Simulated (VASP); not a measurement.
Wanted: the native input for a VASP 6.6.1 run.

* Task: single point
* Functional: PBE
* Potentials or basis: VASP PAW PBE potentials, release 64 (F, Mo_sv, Pb_d, Sb)
* Cutoff: 520 eV
* k mesh: 4 × 5 × 3
* Occupations: methfessel-paxton, width 0.1212 eV
* Spin: no spin polarisation
* Dipole correction: no
* Further INCAR settings: ALGO = Fast; EDIFF = 1e-06; NBANDS = 36

The structure of SbMoPbF3 (an interface model) lies in POSCAR:

```
SbMoPbF3
1.0
    4.5174960000      0.0140650000      0.0174770000
    0.0117270000      3.8399850000      0.0230240000
    0.0269560000      0.0425900000      7.0596650000
F Mo Pb Sb
3 1 1 1
Direct
    0.6353930000      0.8689280000      0.3633850000
    0.1215660000      0.8534910000      0.1139980000
    0.6473220000      0.3791040000      0.1224090000
    0.6418900000      0.8843880000      0.1322900000
    0.2023450000      0.1660790000      0.7872670000
    0.7249570000      0.7177700000      0.7784250000
```

The cell was built by a generator and needn't be a form met in nature.

One way to write it, as run:

INCAR

```
PREC     = Accurate       # precision mode
ENCUT    = 520            # plane-wave cutoff, eV
EDIFF    = 1E-6           # SCF threshold, eV
ISMEAR   = 1              # smearing method
SIGMA    = 0.1212         # smearing width, eV
LREAL    = False          # projectors in reciprocal space
LASPH    = True           # aspherical terms in the spheres
NELM     = 100            # most SCF steps
ALGO     = Fast           # electronic algorithm
ISIF     = 2              # what is computed and relaxed
LWAVE    = False          # write WAVECAR
LCHARG   = False          # write CHGCAR
GGA      = PE             # functional
NBANDS   = 36             # bands
```

KPOINTS

```
Automatic mesh
0
Gamma
  4 5 3
```

Potentials or basis: VASP PAW PBE potentials, release 64 (F, Mo_sv, Pb_d, Sb).

Launch:

```bash
$ cat potpaw_PBE.64/F/POTCAR potpaw_PBE.64/Mo_sv/POTCAR potpaw_PBE.64/Pb_d/POTCAR potpaw_PBE.64/Sb/POTCAR > POTCAR
$ mpirun -np 1 vasp_std > vasp.out
```

It gave:

| Property | Result |
| --- | --- |
| Pressure | 20.8 GPa |
| Largest force | 12.865 eV/Å |
| Band gap on the k mesh | none (metal or under the smearing width) |

Caveat: so large a pressure means that the cell lies far from this level's equilibrium, or that cutoff or potentials fall short.

Wall time 3.3 min on 1 thread of Intel(R) Xeon(R) Platinum 8375C CPU @ 2.90GHz (Ice Lake), with other jobs on the host, peak memory 0.32 GiB.
